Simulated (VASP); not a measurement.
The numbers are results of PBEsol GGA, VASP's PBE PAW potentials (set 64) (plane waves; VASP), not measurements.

The input files of a VASP run:

### INCAR
```
SYSTEM  =  KZnF3
PREC  =  Accurate; ENCUT  =  240; LREAL  =  Auto
LASPH  =  .TRUE.
EDIFF  =  1E-04; NELM  =  100; ALGO  =  Normal
LMAXMIX  =  4
ISMEAR  =  1; SIGMA  =  0.2
GGA  =  PS
ISIF  =  2
LWAVE  =  .FALSE.; LCHARG  =  .FALSE.
```

**KPOINTS**
```
kpoints
0
gamma
  6 6 1
0 0 0
```

POSCAR:
```
KZnF3
1.0
  4.0474200000   0.0000000000   0.0000000000
  0.0000000000   5.7239160000   0.0000000000
  0.0000000000   0.0000000000  21.1549000000
K Zn F
3 3 9
Direct
  0.0015840000   0.4708700000   0.3973510000
  0.0011560000   0.9674910000   0.5336150000
  0.0003550000   0.4633060000   0.6714810000
  0.5000170000   0.9671840000   0.3977720000
  0.5008590000   0.4709280000   0.5341470000
  0.5034580000   0.9665010000   0.6698560000
  0.4920960000   0.2145030000   0.3307520000
  0.5001300000   0.7098540000   0.3318700000
 -0.0031530000   0.9662970000   0.3960080000
  0.4931460000   0.7170610000   0.4675740000
  0.5015690000   0.2139070000   0.4657140000
  0.0046640000   0.4651130000   0.5326010000
  0.4953850000   0.2114520000   0.6012750000
  0.5046440000   0.7117770000   0.6017400000
  0.0040910000   0.9690610000   0.6697280000
```

POTCAR, in this order: K_sv Zn F (PBE.64 set). Program: vasp_std.

The run wrote:

OSZICAR:
```
       N       E                     dE             d eps       ncg     rms          rms(c)
DAV:   1     0.909701528666E+03    0.90970E+03   -0.43057E+04  3459   0.895E+02
DAV:   2     0.394123588546E+02   -0.87029E+03   -0.84541E+03  3723   0.317E+02
DAV:   3    -0.663520813780E+02   -0.10576E+03   -0.10531E+03  3701   0.116E+02
DAV:   4    -0.689055866241E+02   -0.25535E+01   -0.25462E+01  3648   0.179E+01
DAV:   5    -0.691244690456E+02   -0.21888E+00   -0.21881E+00  5216   0.310E+00    0.243E+01
DAV:   6    -0.621887570248E+02    0.69357E+01   -0.14152E+00  4341   0.421E+01    0.149E+01
DAV:   7    -0.783163553919E+02   -0.16128E+02   -0.13379E+02  4584   0.623E+01    0.394E+01
DAV:   8    -0.708376625172E+02    0.74787E+01   -0.12057E+01  3592   0.910E+00    0.280E+01
DAV:   9    -0.696523952379E+02    0.11853E+01   -0.13276E+00  4360   0.271E+00    0.294E+01
DAV:  10    -0.692060997435E+02    0.44630E+00   -0.17970E+00  3578   0.106E+00    0.255E+01
DAV:  11    -0.670687983407E+02    0.21373E+01   -0.12585E+00  3888   0.404E+00    0.210E+01
DAV:  12    -0.649223504341E+02    0.21464E+01   -0.14905E+00  3863   0.460E+00    0.171E+01
DAV:  13    -0.623662693025E+02    0.25561E+01   -0.35869E+00  4096   0.689E+00    0.984E+00
DAV:  14    -0.614330473545E+02    0.93322E+00   -0.60466E-01  4176   0.583E+00    0.773E+00
DAV:  15    -0.611878739644E+02    0.24517E+00   -0.15959E-01  3472   0.166E+00    0.676E+00
DAV:  16    -0.607489571229E+02    0.43892E+00   -0.32356E-01  3928   0.275E+00    0.559E+00
DAV:  17    -0.604773145004E+02    0.27164E+00   -0.15024E-01  4168   0.145E+00    0.372E+00
DAV:  18    -0.603686952122E+02    0.10862E+00   -0.54308E-02  4101   0.211E+00    0.288E+00
DAV:  19    -0.602193905644E+02    0.14930E+00   -0.34365E-01  3944   0.349E+00    0.138E+00
DAV:  20    -0.601817327165E+02    0.37658E-01   -0.11217E-01  3746   0.338E+00    0.150E+00
DAV:  21    -0.601515681775E+02    0.30165E-01   -0.51194E-02  3688   0.124E+00    0.862E-01
DAV:  22    -0.601678653256E+02   -0.16297E-01   -0.12690E-02  3450   0.121E+00    0.107E+00
DAV:  23    -0.601609050179E+02    0.69603E-02   -0.44455E-03  3784   0.507E-01    0.843E-01
DAV:  24    -0.601556339366E+02    0.52711E-02   -0.22836E-03  3272   0.258E-01    0.589E-01
DAV:  25    -0.601526193817E+02    0.30146E-02   -0.36638E-03  4170   0.649E-01    0.344E-01
DAV:  26    -0.601544106183E+02   -0.17912E-02   -0.35145E-03  3733   0.375E-01    0.306E-01
DAV:  27    -0.601547119446E+02   -0.30133E-03   -0.10641E-03  3194   0.124E-01    0.280E-01
DAV:  28    -0.601548426379E+02   -0.13069E-03   -0.14532E-04  2132   0.124E-01    0.247E-01
DAV:  29    -0.601545558305E+02    0.28681E-03   -0.15465E-03  3071   0.228E-01    0.858E-02
DAV:  30    -0.601548542185E+02   -0.29839E-03   -0.30864E-04  2765   0.891E-02    0.720E-02
DAV:  31    -0.601549494025E+02   -0.95184E-04   -0.98930E-05  2154   0.863E-02
   1 F= -.60154949E+02 E0= -.60161770E+02  d E =0.204632E-01
```

### OUTCAR
```
------------------------ aborting loop because EDIFF is reached ----------------------------------------
  FORCE on cell =-STRESS in cart. coord.  units (eV):
  Direction    XX          YY          ZZ          XY          YZ          ZX
  --------------------------------------------------------------------------------------
  Total     -185.8391849   -186.7109373   -190.8448138      0.0929652     -0.1657435     -0.1017005
  in kB     -607.5267045   -610.3765494   -623.8906011      0.3039124     -0.5418318     -0.3324690
  external PRESSURE =    -613.9312850 kB  Pullay stress =       0.0000000 kB
  volume of cell :      490.10
      direct lattice vectors                 reciprocal lattice vectors
     4.047420000  0.000000000  0.000000000     0.247070974  0.000000000  0.000000000
     0.000000000  5.723916000  0.000000000     0.000000000  0.174705569  0.000000000
     0.000000000  0.000000000 21.154900000     0.000000000  0.000000000  0.047270372
 POSITION                                       TOTAL-FORCE (eV/Angst)
 -----------------------------------------------------------------------------------
      0.00641      2.69522      8.40592        -0.007098     -0.049617     -1.101746
      0.00468      5.53784     11.28857         0.001245      0.030857     -0.823092
      0.00144      2.65192     14.20511         0.011939      0.010635     -0.721417
      2.02378      5.53608      8.41483        -0.122548     -0.174970     -2.611539
      2.02719      2.69555     11.29983         0.141000     -0.551065     -1.677357
      2.03771      5.53217     14.17074         0.008436     -0.091909     -0.797424
      1.99172      1.22780      6.99703         0.037564     -0.280982      1.212447
      2.02424      4.06314      7.02068        -0.015299      0.425235      1.356230
      4.03466      5.53100      8.37751         0.119251     -0.042958      0.930512
      1.99597      4.10440      9.89148         0.086536      0.118613      0.492592
      2.03006      1.22439      9.85213         0.001298      0.279034      0.951674
      0.01888      2.66227     11.26712        -0.282042     -0.028771      0.715766
      2.00503      1.21033     12.71991         0.088775      0.188873      0.621651
      2.04251      4.07415     12.72975         0.004283      0.217702      1.055120
      0.01656      5.54682     14.16803        -0.073341     -0.050676      0.396583
 -----------------------------------------------------------------------------------
    total drift:                               -0.004961      0.010519      0.017328
  FREE ENERGIE OF THE ION-ELECTRON SYSTEM (eV)
  ---------------------------------------------------
  free  energy   TOTEN  =       -60.1549494025 eV

  energy  without entropy=      -60.1754125666  energy(sigma->0) =      -60.16177046
```
(Selected blocks of OUTCAR.)

A cut-off of 240 eV is far too low for fluorine: the energy and forces are not converged, and the large negative pressure is mostly Pulay error, which pulls relaxed volumes low. The cell holds a wide vacuum, so values per volume refer to the whole cell.

The cell is a sheet with vacuum, built from a database entry, with its atoms randomly displaced and not relaxed. It is a polar slab (F₂ on one face, KZnF on the other), run without a dipole correction, and it comes out metallic here, whereas bulk KZnF₃ is an insulator.
